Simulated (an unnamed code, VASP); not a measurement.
**Cross-check of NaGeF3 between VASP and the unnamed code**

One calculation is typed for both programs; each brings its own data sets. How far apart do they land? The cell is generated by rule, not measured, and may not be a known phase. The cell is taken from a series of runs on this material, whose earlier steps may have relaxed, scaled, displaced or heated it; both programs get it as it stands.

Method: plane waves, with VASP 6.6.1 beside it; PBEsol, in the unnamed code.

The structure was built from a prototype and need not be the compound's stable phase.

## (1) Set-up

It takes space group P4mm (No. 99, tetragonal). The conventional cell has a = 4.269 Å, b = 4.269 Å, c = 5.529 Å, α = 90.00°, β = 90.00°, γ = 90.00°. Nearest to Na lie 4 F at 2.37 Å. Ge has 5 F at 1.85 to 2.17 Å nearest. F has 2 Ge at 2.17 Å and 2 Na at 2.37 Å nearest. Nearest to F lie 1 Ge at 1.85 Å. Farther neighbours and most contacts between anions are not listed.

Structure file:

```
Na Ge F
1.0
     4.26887    0.00000    0.00000
     0.00000    4.26887    0.00000
     0.00000    0.00000    5.52936
Na Ge F
1 1 3
Cartesian
  0.0000 0.0000 1.0766
  2.1344 2.1344 2.4808
  2.1344 0.0000 2.1004
  2.1344 2.1344 0.6323
  0.0000 2.1344 2.1004
```

## (2) VASP: zone-centre phonons, PBEsol

Second derivatives magnify differences that forces hide, and they need a tight electronic threshold.

Lines of VASP's logs that name or quote its potential files are left out.

The input, INCAR:

```
SYSTEM = NaGeF3
PREC = Accurate
ENCUT = 600
EDIFF = 1E-08
NELM = 120
ISMEAR = 0
SIGMA = 0.01
LREAL = .FALSE.
ALGO = Normal
GGA = PS
NBANDS = 27
LORBIT = 11
LWAVE = .FALSE.
LCHARG = .FALSE.
ISIF = 2
IBRION = 8
LEPSILON = .TRUE.
LASPH = .TRUE.
GGA_COMPAT = .FALSE.
EFERMI = MIDGAP
KPAR = 2
```

The input, POSCAR:

```
NaGeF3
1.0
    4.2688739581      0.0000000000      0.0000000000
    0.0000000000      4.2688739581      0.0000000000
    0.0000000000      0.0000000000      5.5293626145
Na Ge F
1 1 3
Direct
    0.0000000000      0.0000000000      0.1947109484
    0.5000000000      0.5000000000      0.4486529925
    0.5000000000      0.0000000000      0.3798572814
    0.5000000000      0.5000000000      0.1143586790
    0.0000000000      0.5000000000      0.3798572814
```

The input, KPOINTS:

```
Automatic mesh
0
Gamma
6 6 4
0 0 0
```

PAW data sets: Na_pv, Ge_d and F (PBE family, release 64).

On the command line:

```console
$ mpirun -np 2 vasp_std
```

Numbers of over 12 decimals in the logs are rounded to 6 here.

What it wrote:

```text
[banner, memory and clock lines left out]
running    2 mpi-ranks, on    1 nodes
 distrk:  each k-point on    1 cores,    2 groups
 distr:  one band on    1 cores,    1 groups

 POSCAR found type information on POSCAR NaGeF
 POSCAR found :  3 types and       5 ions
|                                                                             |
|               ----> ADVICE to this user running VASP <----                  |
|                                                                             |
|     You enforced a specific xc type in the INCAR file but a different       |
|     [... a line on the potential file left out ...]
|     I HOPE YOU KNOW WHAT YOU ARE DOING!                                     |
|                                                                             |

 LDA part: xc-table for (Slater+PW92), standard interpolation
 POSCAR, INCAR and KPOINTS ok, starting setup
 FFT: planning ... GRIDC
 FFT: planning ... GRID_SOFT
 FFT: planning ... GRID
 WAVECAR not read
 entering main loop
       N       E                     dE             d eps       ncg     rms          rms(c)
DAV:   1     0.517001928431E+03    0.51700E+03   -0.23436E+04  1972   0.289E+03
DAV:   2     0.538240967517E+02   -0.46318E+03   -0.44708E+03  1912   0.798E+02
DAV:   3    -0.215465546595E+02   -0.75371E+02   -0.74917E+02  1820   0.213E+02
DAV:   4    -0.256007645145E+02   -0.40542E+01   -0.40437E+01  1968   0.578E+01
DAV:   5    -0.256935807632E+02   -0.92816E-01   -0.92797E-01  1808   0.848E+00    0.839E+00
DAV:   6    -0.235830069661E+02    0.21106E+01   -0.81060E+00  2316   0.348E+01    0.327E+00
DAV:   7    -0.235362481387E+02    0.46759E-01   -0.42431E-01  1705   0.456E+00    0.187E+00
DAV:   8    -0.235039369644E+02    0.32311E-01   -0.89270E-02  2156   0.534E+00    0.312E-01
DAV:   9    -0.235092005956E+02   -0.52636E-02   -0.20066E-02  2173   0.232E+00    0.181E-01
DAV:  10    -0.235169521694E+02   -0.77516E-02   -0.73199E-03  1626   0.679E-01    0.622E-02
DAV:  11    -0.235176993061E+02   -0.74714E-03   -0.56450E-04  1964   0.430E-01    0.260E-02
DAV:  12    -0.235178453704E+02   -0.14606E-03   -0.15427E-04  2009   0.204E-01    0.764E-03
DAV:  13    -0.235178500065E+02   -0.46361E-05   -0.21317E-05  2271   0.792E-02    0.419E-03
DAV:  14    -0.235178515939E+02   -0.15874E-05   -0.20557E-06  1735   0.381E-02    0.169E-03
DAV:  15    -0.235178517782E+02   -0.18434E-06   -0.57780E-07  2297   0.988E-03    0.390E-04
DAV:  16    -0.235178517975E+02   -0.19239E-07   -0.97821E-08  2018   0.429E-03    0.224E-04
DAV:  17    -0.235178518203E+02   -0.22857E-07   -0.89563E-09  1330   0.113E-03    0.158E-04
DAV:  18    -0.235178518262E+02   -0.59326E-08   -0.32030E-09  1176   0.984E-04
   1 F= -.23517852E+02 E0= -.23517852E+02  d E =0.000000E+00
 Linear response reoptimize wavefunctions to high precision
DAV:   1    -0.235178518272E+02   -0.92041E-09   -0.84062E-10  1041   0.365E-04
DAV:   2    -0.235178518271E+02    0.22737E-10   -0.22071E-10   864   0.173E-04
 Linear response G [H, r] |phi>, progress :
  Direction:   1
       N       E                     dE             d eps       ncg     rms
RMM:   1    -0.915681904721E+02   -0.91568E+02    0.11602E+03  1848   0.615E+02
RMM:   2    -0.123004346284E+03   -0.31436E+02   -0.84350E+01  3056   0.638E+01
RMM:   3    -0.122904649766E+03    0.99697E-01   -0.75845E+00  3317   0.185E+01
RMM:   4    -0.122928426206E+03   -0.23776E-01   -0.98811E-01  3404   0.581E+00
RMM:   5    -0.122936106947E+03   -0.76807E-02   -0.19585E-01  3500   0.202E+00
RMM:   6    -0.122939949489E+03   -0.38425E-02   -0.22964E-02  3435   0.625E-01
RMM:   7    -0.122940474865E+03   -0.52538E-03   -0.60861E-03  3492   0.219E-01
RMM:   8    -0.122940277420E+03    0.19745E-03   -0.64638E-04  3464   0.856E-02
RMM:   9    -0.122940283982E+03   -0.65627E-05   -0.96640E-05  3473   0.336E-02
RMM:  10    -0.122940288182E+03   -0.41999E-05   -0.55800E-05  3447   0.145E-02
RMM:  11    -0.122940288451E+03   -0.26865E-06   -0.39833E-05  3286   0.650E-03
RMM:  12    -0.122940289294E+03   -0.84267E-06    0.45388E-05  2959   0.316E-03
RMM:  13    -0.122940287668E+03    0.16258E-05    0.16636E-04  2505   0.153E-03
RMM:  14    -0.122940288963E+03   -0.12955E-05    0.29358E-04  2093   0.998E-04
RMM:  15    -0.122940286616E+03    0.23476E-05    0.14984E-04  1809   0.761E-04
RMM:  16    -0.122940289675E+03   -0.30591E-05    0.24980E-04  1619   0.639E-04
RMM:  17    -0.122940288503E+03    0.11717E-05    0.85305E-05  1555   0.585E-04
RMM:  18    -0.122940288585E+03   -0.81879E-07    0.23938E-04  1502   0.560E-04
RMM:  19    -0.122940285831E+03    0.27537E-05    0.15188E-04  1485   0.553E-04
RMM:  20    -0.122940290635E+03   -0.48036E-05    0.10475E-04  1430   0.543E-04
 Linear response G [H, r] |phi>, progress :
  Direction:   2
       N       E                     dE             d eps       ncg     rms
[...]
RMM:   4    -0.199910934190E+00    0.68325E-03   -0.64418E-04  3204   0.177E-01    0.331E-02
RMM:   5    -0.199692146760E+00    0.21879E-03   -0.16177E-04  3442   0.752E-02    0.121E-02
RMM:   6    -0.199692308428E+00   -0.16167E-06   -0.22018E-05  3170   0.346E-02    0.301E-03
RMM:   7    -0.199699466740E+00   -0.71583E-05   -0.55594E-06  3503   0.130E-02    0.150E-03
RMM:   8    -0.199706814045E+00   -0.73473E-05   -0.14004E-06  3215   0.791E-03    0.453E-04
[...]
RMM:   1    -0.540367912842E+00   -0.54037E+00    0.75672E-01  6166   0.420E+00
RMM:   2    -0.534817230344E+00    0.55507E-02   -0.19710E-02  5292   0.106E+00    0.118E-01
RMM:   3    -0.536120930203E+00   -0.13037E-02   -0.25824E-03  5788   0.326E-01    0.653E-02
RMM:   4    -0.537657501949E+00   -0.15366E-02   -0.39780E-04  5574   0.128E-01    0.119E-02
RMM:   5    -0.537769979839E+00   -0.11248E-03   -0.46923E-05  6335   0.435E-02    0.496E-03
RMM:   6    -0.537687879482E+00    0.82100E-04   -0.56232E-06  5687   0.143E-02    0.109E-03
RMM:   7    -0.537705786746E+00   -0.17907E-04   -0.59257E-07  6191   0.439E-03    0.498E-04
RMM:   8    -0.537700595886E+00    0.51909E-05   -0.39853E-08  6161   0.125E-03    0.100E-04
RMM:   9    -0.537699619729E+00    0.97616E-06   -0.77462E-09  6071   0.357E-04    0.308E-05
RMM:  10    -0.537699982093E+00   -0.36236E-06   -0.11245E-09  6327   0.130E-04    0.169E-05
RMM:  11    -0.537700168634E+00   -0.18654E-06   -0.11514E-08  6121   0.489E-05    0.373E-06
RMM:  12    -0.537700194638E+00   -0.26004E-07   -0.22685E-09  6338   0.225E-05    0.255E-06
RMM:  13    -0.537700174860E+00    0.19778E-07   -0.76860E-09  6076   0.141E-05    0.300E-07
RMM:  14    -0.537700169206E+00    0.56545E-08   -0.16115E-08  4923   0.104E-05    0.129E-07
 first order change of Fermi-energy  -0.19092E-03
 force on displaced ion       3 direction 2 :   0.000  -0.540   0.005
 Born effective charge ion    3 direction 2 :   0.000  -3.207   0.000
 Linear response progress:
  Degree of freedom:   7/  9
       N       E                     dE             d eps       ncg     rms          rms(c)
RMM:   1    -0.545151679531E+00   -0.54515E+00    0.57133E-01  4975   0.392E+00
RMM:   2    -0.539956177714E+00    0.51955E-02   -0.16040E-02  4786   0.821E-01    0.806E-02
RMM:   3    -0.541116167918E+00   -0.11600E-02   -0.18064E-03  4838   0.246E-01    0.452E-02
RMM:   4    -0.542235845016E+00   -0.11197E-02   -0.29118E-04  4778   0.855E-02    0.139E-02
RMM:   5    -0.542542332253E+00   -0.30649E-03   -0.35394E-05  5155   0.326E-02    0.603E-03
RMM:   6    -0.542480577004E+00    0.61755E-04   -0.30516E-06  4968   0.118E-02    0.188E-03
RMM:   7    -0.542464429997E+00    0.16147E-04   -0.47881E-07  5130   0.497E-03    0.900E-04
RMM:   8    -0.542450803978E+00    0.13626E-04   -0.97645E-08  5031   0.208E-03    0.266E-04
RMM:   9    -0.542453742963E+00   -0.29390E-05   -0.20407E-08  5257   0.900E-04    0.888E-05
RMM:  10    -0.542454063421E+00   -0.32046E-06   -0.28303E-09  5025   0.340E-04    0.441E-05
RMM:  11    -0.542454247928E+00   -0.18451E-06   -0.13254E-09  5088   0.148E-04    0.983E-06
RMM:  12    -0.542454101324E+00    0.14660E-06   -0.82730E-09  5012   0.668E-05    0.787E-06
RMM:  13    -0.542454176597E+00   -0.75274E-07    0.13316E-08  5284   0.310E-05    0.167E-06
RMM:  14    -0.542454178503E+00   -0.19062E-08    0.15114E-08  5226   0.156E-05    0.961E-07
 first order change of Fermi-energy   0.11473E+01
 force on displaced ion       3 direction 3 :   0.000   0.000  -2.648
 Born effective charge ion    3 direction 3 :   0.000   0.000  -0.466
 Linear response progress:
  Degree of freedom:   8/  9
       N       E                     dE             d eps       ncg     rms          rms(c)
RMM:   1    -0.539797495198E+00   -0.53980E+00    0.52250E-01  5716   0.367E+00
RMM:   2    -0.535016391516E+00    0.47811E-02   -0.15321E-02  5345   0.818E-01    0.909E-02
RMM:   3    -0.536258085267E+00   -0.12417E-02   -0.21612E-03  5885   0.301E-01    0.520E-02
RMM:   4    -0.537661409463E+00   -0.14033E-02   -0.27203E-04  5402   0.977E-02    0.964E-03
RMM:   5    -0.537771889401E+00   -0.11048E-03   -0.33631E-05  6215   0.342E-02    0.374E-03
RMM:   6    -0.537686456219E+00    0.85433E-04   -0.25876E-06  5812   0.103E-02    0.742E-04
RMM:   7    -0.537696079948E+00   -0.96237E-05   -0.28396E-07  6004   0.312E-03    0.466E-04
RMM:   8    -0.537689717461E+00    0.63625E-05   -0.45606E-08  6103   0.122E-03    0.979E-05
RMM:   9    -0.537689694094E+00    0.23367E-07   -0.76524E-09  6173   0.437E-04    0.226E-05
RMM:  10    -0.537689389066E+00    0.30503E-06   -0.84814E-09  6227   0.157E-04    0.174E-05
RMM:  11    -0.537689660811E+00   -0.27175E-06   -0.63377E-09  6024   0.733E-05    0.350E-06
RMM:  12    -0.537689635353E+00    0.25459E-07   -0.46614E-09  6057   0.291E-05    0.175E-06
RMM:  13    -0.537689614018E+00    0.21335E-07   -0.82507E-10  6013   0.161E-05    0.420E-07
RMM:  14    -0.537689616097E+00   -0.20786E-08    0.24659E-09  4827   0.930E-06    0.265E-07
 first order change of Fermi-energy   0.37145E-05
 force on displaced ion       4 direction 1 :  -2.435   0.000  -0.001
 Born effective charge ion    4 direction 1 :  -0.770   0.000   0.000
 Linear response progress:
  Degree of freedom:   9/  9
       N       E                     dE             d eps       ncg     rms          rms(c)
RMM:   1    -0.541849383887E+00   -0.54185E+00    0.75384E-01  3184   0.496E+00
RMM:   2    -0.537682017687E+00    0.41674E-02   -0.30272E-02  2884   0.129E+00    0.190E-01
RMM:   3    -0.538836102257E+00   -0.11541E-02   -0.29127E-03  3041   0.361E-01    0.105E-01
RMM:   4    -0.540203331918E+00   -0.13672E-02   -0.65408E-04  3027   0.155E-01    0.152E-02
RMM:   5    -0.540243199636E+00   -0.39868E-04   -0.58263E-05  3201   0.537E-02    0.848E-03
RMM:   6    -0.540173464733E+00    0.69735E-04   -0.90410E-06  3096   0.214E-02    0.278E-03
RMM:   7    -0.540157103505E+00    0.16361E-04   -0.15391E-06  3174   0.844E-03    0.129E-03
RMM:   8    -0.540167275299E+00   -0.10172E-04   -0.15507E-07  3074   0.381E-03    0.364E-04
RMM:   9    -0.540167972301E+00   -0.69700E-06   -0.21587E-08  3078   0.127E-03    0.117E-04
RMM:  10    -0.540168139419E+00   -0.16712E-06   -0.13722E-09  3134   0.600E-04    0.493E-05
RMM:  11    -0.540167906782E+00    0.23264E-06    0.48387E-09  3130   0.292E-04    0.215E-05
RMM:  12    -0.540167884613E+00    0.22169E-07   -0.17983E-09  3288   0.109E-04    0.111E-05
RMM:  13    -0.540167867771E+00    0.16842E-07    0.46787E-09  3250   0.474E-05    0.474E-06
RMM:  14    -0.540167886361E+00   -0.18590E-07   -0.10121E-08  3125   0.327E-05    0.997E-07
RMM:  15    -0.540167887513E+00   -0.11519E-08   -0.23021E-08  3431   0.169E-05    0.855E-07
 first order change of Fermi-energy   0.14330E+01
 force on displaced ion       4 direction 3 :  -0.000  -0.000 -13.557
 Born effective charge ion    4 direction 3 :   0.000   0.000  -1.602
 Born effective charges drift removed
 Linear response finished
```

Hardware: 2 MPI ranks of Intel Xeon Platinum 8488C (Sapphire Rapids), shared host.

(Part 1 of 3 ends here.)

[Lines on the potential files, build, host, timing and source positions are cut from VASP's logs without a mark.]

[Logs are printed without paths, hosts, clocks, repeated set-up lines and the standing remarks that a program may print on its own settings, such as how far it seeks lower states.]

[Hosts, paths, dates, database ids (printed as entryN), source tags and the programs' standing remarks are cut or masked in the printed files.]

[VASP runs that did not converge can be left out without a line of their own.]
